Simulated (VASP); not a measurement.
These are PBE GGA, VASP's PBE PAW potentials (set 64) (plane waves; VASP) values and carry that method's errors.

VASP input:

**INCAR**
```
! general
SYSTEM  = Ga32As31Si
PREC    = Normal
ENCUT   = 400   ! plane-wave cut-off (eV)
LREAL   = Auto   ! projection in real space or not
LASPH   = .True.   ! aspherical one-centre terms
ISYM    = 0
NELECT  = 258.0

! electronic loop
EDIFF   = 1E-5
NELM    = 100   ! most electronic steps
NELMIN  = 4
ALGO    = Fast
LMAXMIX = 4   ! l cut-off of mixed one-centre charges

! smearing
ISMEAR  = 0   ! Gaussian
SIGMA   = 0.05   ! width (eV)

! functional
GGA     = PE

! ions
IBRION  = 2   ! conjugate gradients
NSW     = 60
ISIF    = 2   ! forces and stress, cell fixed
EDIFFG  = -0.03

! output
LWAVE   = .False.
LCHARG  = .False.
```

### POSCAR
```
Ga32As31Si
1
   11.5222104216     0.0000000000     0.0000000000
    0.0000000000    11.5222104216    -0.0000000000
   -0.0000000000    -0.0000000000    11.5222104216
Ga As Si
32 31 1
Direct
  0.5000000000   0.0000000000   0.0000000000
  0.7500000000   0.2500000000   0.0000000000
  0.7500000000   0.0000000000   0.2500000000
  0.0000000000   0.0000000000   0.0000000000
  0.2500000000   0.2500000000   0.0000000000
  0.5000000000   0.5000000000   0.0000000000
  0.7500000000   0.7500000000   0.0000000000
  0.2500000000   0.0000000000   0.2500000000
  0.4978500000   0.2461890000   0.2537800000
  0.7490360000   0.4989270000   0.2513410000
  0.5000000000   0.0000000000   0.5000000000
  0.7523860000   0.2483360000   0.5042320000
  0.7500000000   0.0000000000   0.7500000000
  0.0000000000   0.5000000000   0.0000000000
  0.2500000000   0.7500000000   0.0000000000
  0.0000000000   0.2500000000   0.2500000000
  0.2500000000   0.5000000000   0.2500000000
  0.5000000000   0.7500000000   0.2500000000
  0.0000000000   0.0000000000   0.5000000000
  0.2500000000   0.2500000000   0.5000000000
  0.4995300000   0.4975620000   0.5034130000
  0.7500000000   0.7500000000   0.5000000000
  0.2500000000   0.0000000000   0.7500000000
  0.5000000000   0.2500000000   0.7500000000
  0.7500000000   0.5000000000   0.7500000000
  0.0000000000   0.7500000000   0.2500000000
  0.0000000000   0.5000000000   0.5000000000
  0.2500000000   0.7500000000   0.5000000000
  0.0000000000   0.2500000000   0.7500000000
  0.2500000000   0.5000000000   0.7500000000
  0.5000000000   0.7500000000   0.7500000000
  0.0000000000   0.7500000000   0.7500000000
  0.6250000000   0.1250000000   0.1250000000
  0.8750000000   0.3750000000   0.1250000000
  0.8750000000   0.1250000000   0.3750000000
  0.1250000000   0.1250000000   0.1250000000
  0.3750000000   0.3750000000   0.1250000000
  0.6250000000   0.6250000000   0.1250000000
  0.8750000000   0.8750000000   0.1250000000
  0.3750000000   0.1250000000   0.3750000000
  0.8750000000   0.6250000000   0.3750000000
  0.6250000000   0.1250000000   0.6250000000
  0.8750000000   0.3750000000   0.6250000000
  0.8750000000   0.1250000000   0.8750000000
  0.1250000000   0.6250000000   0.1250000000
  0.3750000000   0.8750000000   0.1250000000
  0.1250000000   0.3750000000   0.3750000000
  0.3750000000   0.6250000000   0.3750000000
  0.6250000000   0.8750000000   0.3750000000
  0.1250000000   0.1250000000   0.6250000000
  0.3750000000   0.3750000000   0.6250000000
  0.6250000000   0.6250000000   0.6250000000
  0.8750000000   0.8750000000   0.6250000000
  0.3750000000   0.1250000000   0.8750000000
  0.6250000000   0.3750000000   0.8750000000
  0.8750000000   0.6250000000   0.8750000000
  0.1250000000   0.8750000000   0.3750000000
  0.1250000000   0.6250000000   0.6250000000
  0.3750000000   0.8750000000   0.6250000000
  0.1250000000   0.3750000000   0.8750000000
  0.3750000000   0.6250000000   0.8750000000
  0.6250000000   0.8750000000   0.8750000000
  0.1250000000   0.8750000000   0.8750000000
  0.6254130000   0.3791350000   0.3785160000
```

KPOINTS:
```
kpoints
0
Gamma
  1 1 1
0 0 0
```

POTCAR, in this order: Ga As Si (PBE.64 set). Program: vasp_gam.

Output of the run:

### OSZICAR
```
       N       E                     dE             d eps       ncg     rms          rms(c)
DAV:   1     0.154719444063E+04    0.15472E+04   -0.93350E+04   324   0.112E+03
DAV:   2    -0.638221273671E+02   -0.16110E+04   -0.15250E+04   416   0.201E+02
DAV:   3    -0.251581500781E+03   -0.18776E+03   -0.18308E+03   392   0.718E+01
DAV:   4    -0.257711401964E+03   -0.61299E+01   -0.60786E+01   376   0.134E+01
DAV:   5    -0.257840839942E+03   -0.12944E+00   -0.12890E+00   392   0.197E+00    0.213E+01
RMM:   6    -0.251620605365E+03    0.62202E+01   -0.88768E+00   324   0.408E+00    0.125E+01
RMM:   7    -0.250820143620E+03    0.80046E+00   -0.12954E+01   326   0.480E+00    0.295E+00
RMM:   8    -0.250720022974E+03    0.10012E+00   -0.21981E+00   324   0.253E+00    0.105E+00
RMM:   9    -0.250659187328E+03    0.60836E-01   -0.22025E-01   326   0.814E-01    0.270E-01
RMM:  10    -0.250671694480E+03   -0.12507E-01   -0.82483E-02   326   0.395E-01    0.351E-01
RMM:  11    -0.250665870633E+03    0.58238E-02   -0.29201E-02   324   0.268E-01    0.751E-02
RMM:  12    -0.250666550669E+03   -0.68004E-03   -0.52134E-03   331   0.108E-01    0.849E-02
RMM:  13    -0.250666577201E+03   -0.26532E-04   -0.65926E-04   340   0.430E-02    0.726E-02
RMM:  14    -0.250666316054E+03    0.26115E-03   -0.75128E-04   326   0.370E-02    0.138E-02
RMM:  15    -0.250666333146E+03   -0.17092E-04   -0.25444E-04   326   0.208E-02    0.828E-03
RMM:  16    -0.250666336779E+03   -0.36332E-05   -0.30662E-05   219   0.879E-03
   1 F= -.25066634E+03 E0= -.25066634E+03  d E =-.250666E+03
       N       E                     dE             d eps       ncg     rms          rms(c)
DAV:   1    -0.250865397826E+03   -0.19906E+00   -0.31999E+00   360   0.310E+00    0.768E-01
RMM:   2    -0.250878390764E+03   -0.12993E-01   -0.22267E-01   325   0.791E-01    0.278E-01
RMM:   3    -0.250879942415E+03   -0.15517E-02   -0.38185E-02   328   0.313E-01    0.135E-01
RMM:   4    -0.250880420801E+03   -0.47839E-03   -0.83243E-03   343   0.131E-01    0.677E-02
RMM:   5    -0.250880522409E+03   -0.10161E-03   -0.12335E-03   341   0.578E-02    0.289E-02
RMM:   6    -0.250880545061E+03   -0.22652E-04   -0.21877E-04   325   0.258E-02    0.896E-03
RMM:   7    -0.250880550254E+03   -0.51926E-05   -0.52828E-05   249   0.122E-02
   2 F= -.25088055E+03 E0= -.25088055E+03  d E =-.214213E+00
       N       E                     dE             d eps       ncg     rms          rms(c)
DAV:   1    -0.250899660871E+03   -0.19116E-01   -0.63110E-01   360   0.137E+00    0.347E-01
RMM:   2    -0.250902251314E+03   -0.25904E-02   -0.44168E-02   324   0.353E-01    0.127E-01
RMM:   3    -0.250902555124E+03   -0.30381E-03   -0.75899E-03   328   0.141E-01    0.598E-02
RMM:   4    -0.250902648212E+03   -0.93088E-04   -0.16422E-03   340   0.588E-02    0.300E-02
RMM:   5    -0.250902668896E+03   -0.20684E-04   -0.25168E-04   328   0.261E-02    0.129E-02
RMM:   6    -0.250902672852E+03   -0.39557E-05   -0.42926E-05   250   0.116E-02
   3 F= -.25090267E+03 E0= -.25090267E+03  d E =-.236336E+00
       N       E                     dE             d eps       ncg     rms          rms(c)
DAV:   1    -0.250925455058E+03   -0.22786E-01   -0.65061E-01   344   0.145E+00    0.321E-01
RMM:   2    -0.250928782098E+03   -0.33270E-02   -0.43316E-02   324   0.369E-01    0.109E-01
RMM:   3    -0.250929274909E+03   -0.49281E-03   -0.63457E-03   329   0.145E-01    0.584E-02
RMM:   4    -0.250929287374E+03   -0.12464E-04   -0.10138E-03   325   0.590E-02    0.251E-02
RMM:   5    -0.250929311198E+03   -0.23824E-04   -0.27215E-04   340   0.283E-02    0.124E-02
RMM:   6    -0.250929313780E+03   -0.25824E-05   -0.50227E-05   245   0.122E-02
   4 F= -.25092931E+03 E0= -.25092931E+03  d E =-.266409E-01
       N       E                     dE             d eps       ncg     rms          rms(c)
DAV:   1    -0.250932844581E+03   -0.35334E-02   -0.29057E-01   352   0.969E-01    0.216E-01
RMM:   2    -0.250934332132E+03   -0.14876E-02   -0.19398E-02   324   0.248E-01    0.733E-02
RMM:   3    -0.250934556314E+03   -0.22418E-03   -0.28734E-03   328   0.979E-02    0.389E-02
RMM:   4    -0.250934564069E+03   -0.77557E-05   -0.46491E-04   326   0.398E-02    0.169E-02
RMM:   5    -0.250934574754E+03   -0.10684E-04   -0.12306E-04   295   0.190E-02    0.841E-03
RMM:   6    -0.250934575728E+03   -0.97436E-06   -0.22244E-05   217   0.819E-03
   5 F= -.25093458E+03 E0= -.25093458E+03  d E =-.319029E-01
       N       E                     dE             d eps       ncg     rms          rms(c)
DAV:   1    -0.250938973497E+03   -0.43987E-02   -0.17859E-01   344   0.762E-01    0.151E-01
RMM:   2    -0.250939932474E+03   -0.95898E-03   -0.11976E-02   325   0.192E-01    0.502E-02
RMM:   3    -0.250940116359E+03   -0.18389E-03   -0.19783E-03   337   0.790E-02    0.302E-02
RMM:   4    -0.250940117705E+03   -0.13458E-05   -0.25022E-04   323   0.306E-02    0.130E-02
RMM:   5    -0.250940122411E+03   -0.47063E-05   -0.66902E-05   262   0.150E-02
   6 F= -.25094012E+03 E0= -.25094012E+03  d E =-.554668E-02
       N       E                     dE             d eps       ncg     rms          rms(c)
DAV:   1    -0.250940614827E+03   -0.49712E-03   -0.63452E-02   360   0.454E-01    0.910E-02
RMM:   2    -0.250940971050E+03   -0.35622E-03   -0.43662E-03   324   0.116E-01    0.307E-02
RMM:   3    -0.250941040263E+03   -0.69213E-04   -0.73403E-04   340   0.481E-02    0.190E-02
RMM:   4    -0.250941040793E+03   -0.52956E-06   -0.92902E-05   292   0.186E-02
   7 F= -.25094104E+03 E0= -.25094104E+03  d E =-.646506E-02
       N       E                     dE             d eps       ncg     rms          rms(c)
DAV:   1    -0.250942481206E+03   -0.14409E-02   -0.33904E-02   352   0.345E-01    0.778E-02
RMM:   2    -0.250942625914E+03   -0.14471E-03   -0.24559E-03   325   0.901E-02    0.297E-02
RMM:   3    -0.250942659994E+03   -0.34080E-04   -0.46124E-04   345   0.370E-02    0.166E-02
RMM:   4    -0.250942657539E+03    0.24556E-05   -0.44047E-05   248   0.133E-02
   8 F= -.25094266E+03 E0= -.25094266E+03  d E =-.161675E-02
       N       E                     dE             d eps       ncg     rms          rms(c)
DAV:   1    -0.250942790843E+03   -0.13085E-03   -0.42874E-03   376   0.123E-01    0.280E-02
RMM:   2    -0.250942807873E+03   -0.17029E-04   -0.31631E-04   325   0.322E-02    0.109E-02
RMM:   3    -0.250942813093E+03   -0.52207E-05   -0.65208E-05   273   0.136E-02    0.607E-03
RMM:   4    -0.250942813073E+03    0.20691E-07   -0.61052E-06   191   0.488E-03
   9 F= -.25094281E+03 E0= -.25094281E+03  d E =-.177228E-02
```

File OUTCAR:
```
------------------------ aborting loop because EDIFF is reached ----------------------------------------
  FORCE on cell =-STRESS in cart. coord.  units (eV):
  Direction    XX          YY          ZZ          XY          YZ          ZX
  --------------------------------------------------------------------------------------
  Total       38.6416411     38.6391539     38.6179764      0.0816852      0.0044306      0.0105227
  in kB       40.4723795     40.4697745     40.4475936      0.0855552      0.0046405      0.0110212
  external PRESSURE =      40.4632492 kB  Pullay stress =       0.0000000 kB
  volume of cell :     1529.70
      direct lattice vectors                 reciprocal lattice vectors
    11.522210422  0.000000000  0.000000000     0.086788903  0.000000000  0.000000000
     0.000000000 11.522210422  0.000000000     0.000000000  0.086788903  0.000000000
     0.000000000  0.000000000 11.522210422     0.000000000  0.000000000  0.086788903
  FREE ENERGIE OF THE ION-ELECTRON SYSTEM (eV)
  ---------------------------------------------------
  free  energy   TOTEN  =      -250.9428130726 eV

  energy  without entropy=     -250.9428130726  energy(sigma->0) =     -250.94281307

 reached required accuracy - stopping structural energy minimisation
```
(Selected blocks of OUTCAR.)

**CONTCAR**
```
Ga32As31Si
   1.00000000000000
    11.5222104216000005    0.0000000000000000    0.0000000000000000
     0.0000000000000000   11.5222104216000005    0.0000000000000000
     0.0000000000000000    0.0000000000000000   11.5222104216000005
  Ga              As              Si
    32    31     1
Direct
     0.5006049433970351    0.0007263068334378    0.0009472386076301
     0.7497937690158482    0.2500892707402424    0.0011639781734823
     0.7498529900936413    0.0009529673483066    0.2500635080293857
     0.9999597637305973    0.0000243796977978    0.0000232665874508
     0.2509165406042236    0.2506864888210781    0.0010046908796194
     0.5000128948543550    0.4996906703890802    0.0012172047947973
     0.7494659642219830    0.7492694181866654    0.0008568727605364
     0.2502882786619981    0.0002579302018222    0.2502875890954345
     0.5042829422054173    0.2540782784011793    0.2556214172525441
     0.7452089292985684    0.4952508430518147    0.2548754297421940
     0.5001691525194697    0.0004493113356100    0.5001537943981127
     0.7464425126403057    0.2539623785215567    0.4969305057862412
     0.7495590987718345    0.0003313321863422    0.7496994685336704
     0.9992255730343472    0.4994935945171273    0.0009146997226864
     0.2500284026586314    0.7499645004548361    0.0000203841120959
     0.9990399448887356    0.2501210012861050    0.2501278076758238
     0.2511458577909406    0.4998601230659819    0.2500495271121593
     0.5000584438669687    0.7488746362257732    0.2502679203503473
     0.9993750272894282    0.0004884534383023    0.4994400595019465
     0.2503659664573851    0.2500067071405345    0.5000442485841292
     0.5038231617332661    0.4956898157784810    0.4969045101685912
     0.7499609235321096    0.7491452540084688    0.4998880114436280
     0.2500466086423135    0.9999840356226360    0.7500070642247284
     0.5001268375969806    0.2498587693745920    0.7495989502240080
     0.7499201665619344    0.5000533471800469    0.7494988408124917
     0.9993555051506254    0.7492977361152054    0.2505207139781372
     0.9993172674357257    0.5000656586856002    0.4998330452031451
     0.2507414704295081    0.7492745079110376    0.4993681073950235
     0.9997073719536783    0.2504449009957303    0.7499530210611384
     0.2502450507865956    0.4997082615025899    0.7498271985125129
     0.5005046470880516    0.7494976043349061    0.7497797030884543
     0.0000023370202411    0.7500223736013244    0.7499737938083071
     0.6241472303740992    0.1254686024274534    0.1256409017445251
     0.8744631336310718    0.3756891551544727    0.1255526225962355
     0.8747679571567617    0.1252306248422633    0.3757893066142599
     0.1248828018685637    0.1251272229006812    0.1250408664570101
     0.3755893300416549    0.3740127363275415    0.1257565016670010
     0.6256982448907827    0.6244739076936724    0.1255122247489293
     0.8749404638814483    0.8750646609074915    0.1251325714495913
     0.3749373464826895    0.1248638409663394    0.3745882838646971
     0.8746446724577098    0.6246319431948516    0.3742947510915565
     0.6257196651530763    0.1249814851871805    0.6250816722055152
     0.8751865187661333    0.3744257685543648    0.6252224267083222
     0.8748548425715629    0.1250477794916225    0.8752357683111857
     0.1250997684524283    0.6248660484708534    0.1251428382440797
     0.3751383030081063    0.8748159277167364    0.1251138577561868
     0.1249914440190616    0.3750613467661760    0.3748959498206994
     0.3753943648807452    0.6244840117215813    0.3758976756742188
     0.6250369907236262    0.8749151388972612    0.3749610167959456
     0.1249204160112242    0.1248957532244962    0.6250810905758464
     0.3748756545391310    0.3754452250247313    0.6252306310224309
     0.6243143456932151    0.6248965222339141    0.6250180243901823
     0.8749345065281252    0.8749307431586397    0.6249481144953514
     0.3750132886361514    0.1249688062555060    0.8751653663955141
     0.6249944771672338    0.3749840076309072    0.8751999898762134
     0.8750128614061843    0.6249804072391266    0.8751119272621610
     0.1249466581267734    0.8748543836492338    0.3751133894893741
     0.1249934448931871    0.6250241170615012    0.6249451797195394
     0.3749978663856308    0.8748974410678184    0.6250731269313163
     0.1250437358428763    0.3749994598772960    0.8754504532233653
     0.3750985484167454    0.6248505717928232    0.8752418937995617
     0.6249888469859202    0.8750030178178615    0.8753273753318385
     0.1250094029806365    0.8750165991070123    0.8749983234920236
     0.6250295240946996    0.3746208866843815    0.3766553066248658
```

The cell is charged, with a uniform compensating background. The supercell is sampled at Γ alone, which is coarse: total energies, pressure and levels can be off, energies of defects by several tenths of an eV.

The cell is a supercell with a defect, built from GaAs (zinc blende): Si_As, charge -3. Si on an As site is a single acceptor, already full at charge -1. The other two electrons sit at the bottom of the host's conduction band, so this is not a true localised charge state of the defect. The run is not spin-polarised, so no state with unpaired spins was tried.
